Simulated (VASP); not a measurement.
TlBr (space group Pm-3m): the measured cell of entry 9008793 of the Crystallography Open Database is

```cif
data_BrTl
_chemical_formula_sum 'Tl1 Br1'
_space_group_name_H-M_alt 'P 1'
_space_group_IT_number 1
_cell_length_a 3.97000
_cell_length_b 3.97000
_cell_length_c 3.97000
_cell_angle_alpha 90.000
_cell_angle_beta 90.000
_cell_angle_gamma 90.000
loop_
_space_group_symop_operation_xyz
  'x, y, z'
loop_
_atom_site_label
_atom_site_type_symbol
_atom_site_fract_x
_atom_site_fract_y
_atom_site_fract_z
_atom_site_occupancy
Tl1 Tl 0.00000 0.00000 0.00000 1
Br1 Br 0.50000 0.50000 0.50000 1
```

All values below come from SCAN meta-GGA, VASP's PBE PAW potentials (set 64) (plane waves; VASP). Settings: 400 eV cut-off, 8×8×8 Γ-centred mesh, tetrahedra with Blöchl corrections, potentials Tl_d Br.

The calculation is for a static lattice at zero pressure; the measurement, whose temperature isn't given here, holds thermal and zero-point expansion. The entry's conditions were not checked, so it may have been measured under pressure.

### Question
How far does the relaxed conventional cell lie from the measured one?

### Answer

|  | measured | computed | difference |
|---|---|---|---|
| a (Å) | 3.970 | 3.975 | +0.1 % |
| V (Å³/atom) | 31.29 | 31.41 | +0.4 % |

The structure comes from a measured TlBr entry (Pm-3m) of the Crystallography Open Database, whose conditions weren't checked. It was relaxed first. Symmetry was kept, so distortions that lower it aren't found.
